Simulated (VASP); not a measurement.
# YSi2Ru2 (P1) in VASP: a series of runs, part 2 of 2

VASP 6.6.1.

## 4. Single point, PBE

INCAR

```
SYSTEM = YSi2Ru2
PREC = Accurate
ENCUT = 520
EDIFF = 1E-7
ISMEAR = 0
SIGMA = 0.1
LREAL = .False.
LASPH = .True.
NELM = 100
ALGO = Normal
ISIF = 2
LWAVE = .False.
LCHARG = .False.
GGA = PE
NBANDS = 32
```

KPOINTS

```
Automatic mesh
0
Gamma
  4 4 3
  0 0 0
```

POSCAR

```
YSi2Ru2
1.0
   -0.0546790000      3.8955140000     -0.0068040000
    4.1693600000     -0.0546790000     -0.0608580000
    2.1271740000      1.9282250000     -4.8220300000
Y Ru Si
1 2 2
Direct
    0.0348681884      0.0771583715      1.0238408000
    0.7461278476      0.2293260915      0.4984023365
    0.2800200137      0.8539917554      0.4652027286
    0.3326774136      0.5143132505      0.2404473608
    0.7803821654      0.7369186748      0.7993653882
```

Potentials or basis: VASP PAW PBE potentials, release 64 (Y_sv, Ru_pv, Si).

The run is started by

```
$ cat potpaw_PBE.64/Y_sv/POTCAR potpaw_PBE.64/Ru_pv/POTCAR potpaw_PBE.64/Si/POTCAR > POTCAR
$ mpirun -np 1 vasp_std > vasp.out
```

OUTCAR:

```text
SYSTEM = YSi2Ru2
   PREC = Accurate
   ENCUT = 520
   EDIFF = 1E-7
   ISMEAR = 0
   LREAL = .False.
   LASPH = .True.
   NELM = 100
   ISIF = 2
   GGA = PE

 ion  position               nearest neighbor table
   1  0.035  0.077  0.024-   5 2.60   4 2.69   3 2.79   2 2.84   5 2.91   4 2.95   3 2.96   4 3.11
                             2 3.11   5 3.34   3 3.34   2 3.35   2 3.36   3 3.45   5 3.46   4 3.47
   2  0.746  0.229  0.498-   5 2.14   4 2.24   3 2.47   4 2.54   3 2.64   1 2.84   1 3.11   3 3.20
                             3 3.20   5 3.20   1 3.35   1 3.36
   3  0.280  0.854  0.465-   5 2.07   4 2.21   2 2.47   4 2.51   2 2.64   1 2.79   1 2.96   5 3.06
                             2 3.20   2 3.20   1 3.34   1 3.45
[... 1055 lines left out ...]
  Total       12.3579288     15.4248469     16.9131053     -0.4575618      2.3790796      0.0974251
  in kB      254.6970268    317.9062376    348.5792570     -9.4303520     49.0328524      2.0079323
  external PRESSURE =     307.0608404 kB  Pullay stress =       0.0000000 kB

 VOLUME and BASIS-vectors are now :
 -----------------------------------------------------------------------------
  energy-cutoff  :      520.00
  volume of cell :       77.74
      direct lattice vectors                 reciprocal lattice vectors
    -0.054679000  3.895514000 -0.006804000     0.004901239  0.256957574  0.104913866
     4.169360000 -0.054679000 -0.060858000     0.241467590  0.003577886  0.107950915
     2.127174000  1.928225000 -4.822030000    -0.003054436 -0.000407729 -0.208892004

 POSITION                                       TOTAL-FORCE (eV/Angst)
 -----------------------------------------------------------------------------------
      0.37051      0.17758     -0.11989         1.570116      0.182873      1.265866
      1.97553      3.85504     -2.42234         4.768383     -1.731189      0.753913
      4.53485      1.94114     -2.29710        -0.607370      3.357387      0.592523
      2.63764      1.73146     -1.19301        -2.419900      2.119618     -0.031042
      4.73020      4.54105     -3.90472        -3.311229     -3.928689     -2.581260
 -----------------------------------------------------------------------------------
    total drift:                               -0.000194      0.000463      0.000003

  FREE ENERGIE OF THE ION-ELECTRON SYSTEM (eV)
  ---------------------------------------------------
  free  energy   TOTEN  =       -35.7034514664 eV

  energy  without entropy=      -35.6864503693  energy(sigma->0) =      -35.69495092
```

OSZICAR:

```text
N       E                     dE             d eps       ncg     rms          rms(c)
DAV:   1     0.393331246440E+03    0.39333E+03   -0.25265E+04  1680   0.144E+03
DAV:   2    -0.224291141057E+02   -0.41576E+03   -0.39846E+03  1840   0.409E+02
DAV:   3    -0.371679368535E+02   -0.14739E+02   -0.14440E+02  2448   0.717E+01
DAV:   4    -0.377777151712E+02   -0.60978E+00   -0.60819E+00  2336   0.104E+01
DAV:   5    -0.377838349770E+02   -0.61198E-02   -0.61189E-02  2184   0.120E+00    0.439E+01
DAV:   6    -0.361994748416E+02    0.15844E+01   -0.72249E+00  1960   0.182E+01    0.224E+01
DAV:   7    -0.366221339692E+02   -0.42266E+00   -0.63277E+00  1960   0.209E+01    0.198E+01
DAV:   8    -0.358464750545E+02    0.77566E+00   -0.37419E+00  1888   0.145E+01    0.732E+00
DAV:   9    -0.357612347685E+02    0.85240E-01   -0.10648E+00  1912   0.102E+01    0.270E+00
DAV:  10    -0.357034480381E+02    0.57787E-01   -0.19890E-01  1904   0.439E+00    0.679E-01
DAV:  11    -0.357035556301E+02   -0.10759E-03   -0.11699E-02  2032   0.723E-01    0.249E-01
DAV:  12    -0.357034572538E+02    0.98376E-04   -0.10070E-03  2088   0.284E-01    0.863E-02
DAV:  13    -0.357034526854E+02    0.45684E-05   -0.10005E-04  2232   0.890E-02    0.247E-02
DAV:  14    -0.357034518509E+02    0.83446E-06   -0.66879E-06  2128   0.187E-02    0.123E-02
DAV:  15    -0.357034514483E+02    0.40265E-06   -0.87698E-07  2088   0.563E-03    0.379E-03
DAV:  16    -0.357034514664E+02   -0.18057E-07   -0.10053E-07  1176   0.221E-03
   1 F= -.35703451E+02 E0= -.35694951E+02  d E =-.170011E-01
```

Wall time 53 s (1 thread of Intel Xeon 6975P-C (Granite Rapids), shared host); peak memory 0.23 GiB.

Results:

```yaml
Free_energy: -35.7035 eV
Pressure: 30.7 GPa
Largest_force: 5.750 eV/Å
Band_gap_on_the_k_mesh: zero (an odd number of electrons rules out a gap without spin polarisation)
```

Forces in eV/Å, atoms in the order of the input:
```
Y    1.570  0.183  1.266
Ru   4.768 -1.731  0.754
Ru  -0.607  3.357  0.593
Si  -2.420  2.120 -0.031
Si  -3.311 -3.929 -2.581
```

Levels at points of the mesh, in eV from the Fermi level:
```
           k point  band 20  band 21  band 22  band 23  band 24  band 25  band 26  band 27  band 28  band 29
(0.00, 0.00, 0.00)    -1.68    -1.16    -0.76    -0.70     0.48     0.92     1.25     1.60     2.34     3.13
(0.50, 0.00, 0.00)    -2.40    -1.87    -1.21    -1.11    -0.34     0.02     2.05     2.90     3.17     4.29
(0.00, 0.50, 0.00)    -2.43    -2.05    -1.29    -0.90    -0.51    -0.01     2.10     2.80     3.34     3.43
(0.50, 0.50, 0.00)    -1.81    -1.60    -1.14    -0.90    -0.74    -0.05     1.35     2.15     3.12     4.11
```

Caveat: the k points lie up to 0.44 Å⁻¹ apart, too coarse for converged energies and pressures of a metal; forces of over 1 eV/Å act on the atoms, so gaps and moduli don't describe the material at rest.

## 5. Molecular dynamics, PBE

INCAR

```
ALGO     = Normal         # electronic algorithm
ANDERSEN_PROB= 0.0          
EDIFF    = 1E-5           # SCF threshold, eV
ENCUT    = 520            # plane-wave cutoff, eV
GGA      = PE             # functional
IBRION   = 0              # ionic algorithm
ISIF     = 2              # what is computed and relaxed
ISMEAR   = 0              # smearing method
ISYM     = 0            
LASPH    = True           # aspherical terms in the spheres
LCHARG   = False          # write CHGCAR
LREAL    = False          # projectors in reciprocal space
LWAVE    = False          # write WAVECAR
MDALGO   = 1            
NBANDS   = 32             # bands
NELM     = 100            # most SCF steps
NELMIN   = 4            
NSW      = 30             # ionic steps
POTIM    = 1.5            # step
PREC     = Accurate       # precision mode
RANDOM_SEED= 649422 0 0   
SIGMA    = 0.1            # smearing width, eV
TEBEG    = 2000.0       
TEEND    = 2000.0
```

KPOINTS

```
k-points
0
Gamma
  4 4 3
```

POSCAR

```
YSi2Ru2
1.0
   -0.0546790000      3.8955140000     -0.0068040000
    4.1693600000     -0.0546790000     -0.0608580000
    2.1271740000      1.9282250000     -4.8220300000
Y Ru Si
1 2 2
Direct
    0.0752230000      0.0978680000      0.9966520000
    0.7038170000      0.3201920000      0.5237310000
    0.3215060000      0.8102360000      0.4774400000
    0.3858170000      0.4071620000      0.2568770000
    0.6024640000      0.6089760000      0.7338150000
```

The run is started by

```
$ cat potpaw_PBE.64/Y_sv/POTCAR potpaw_PBE.64/Ru_pv/POTCAR potpaw_PBE.64/Si/POTCAR > POTCAR
$ mpirun -np 1 vasp_std > vasp.out
```

It took 7.4 min on 1 thread of Intel Xeon 6975P-C (Granite Rapids), shared host; peak memory 0.3 GiB.

Step by step:
```tsv
step	potential energy change (eV)	largest force (eV/Å)	pressure (GPa)	volume (Å³)	temperature (K)
1	0.0000	12.6343	36.19	77.74	2074
2	-0.1946	12.0967	35.05	77.74	2447
3	-0.5149	11.1626	33.18	77.74	3062
4	-0.9177	9.9369	30.75	77.74	3835
5	-1.3541	8.5553	28.06	77.74	4674
6	-1.7788	7.1538	25.31	77.74	5491
7	-2.1561	5.8537	22.73	77.74	6218
8	-2.4630	4.7663	20.41	77.74	6811
9	-2.6888	3.9931	18.50	77.74	7248
10	-2.8330	3.5914	17.04	77.74	7528
11	-2.9009	3.5229	15.94	77.74	7661
12	-2.9017	3.6745	15.43	77.74	7664
13	-2.8461	3.9127	15.23	77.74	7558
14	-2.7455	4.1599	15.37	77.74	7365
15	-2.6113	4.3737	15.71	77.74	7108
16	-2.4550	4.7752	16.28	77.74	6806
17	-2.2864	5.2416	17.04	77.74	6481
18	-2.1134	5.5957	17.83	77.74	6147
19	-1.9415	5.8170	18.74	77.74	5815
20	-1.7740	5.8931	19.67	77.74	5491
21	-1.6120	5.8225	20.66	77.74	5178
22	-1.4552	5.6138	21.59	77.74	4874
23	-1.3023	5.4613	22.54	77.74	4578
24	-1.1518	5.7255	23.51	77.74	4287
25	-1.0025	6.0086	24.48	77.74	3998
26	-0.8542	6.2954	25.45	77.74	3711
27	-0.7075	6.5745	26.42	77.74	3428
28	-0.5641	6.8428	27.42	77.74	3150
29	-0.4266	7.1013	28.38	77.74	2885
30	-0.2994	7.3543	29.31	77.74	2639
```

Caveat: the k points lie up to 0.44 Å⁻¹ apart.

## 6. The runs side by side

| task | cell | gap on the mesh (eV) | pressure (GPa) | largest force (eV/Å) |
| --- | --- | --- | --- | --- |
| single point | as given, atomic positions A | none | 18.4 | 4.58 |
| single point | as given, atomic positions B | none | 20.5 | 5.43 |
| single point | as given, atomic positions C | none | 30.7 | 5.75 |
| molecular dynamics | as given, atomic positions D | - | - | - |

Alike in all rows: level PBE; potentials or basis VASP PAW PBE potentials, release 64 (Y_sv, Ru_pv, Si); no spin polarisation; k mesh 4 × 4 × 3; cutoff (eV) 520; smearing gaussian 0.1 eV.

Caveats: all runs use coarse meshes; forces of over 1 eV/Å act on the atoms, so gaps and moduli don't describe the material at rest (at least some runs).

Absolute energies hang on the potentials; compare differences alone.
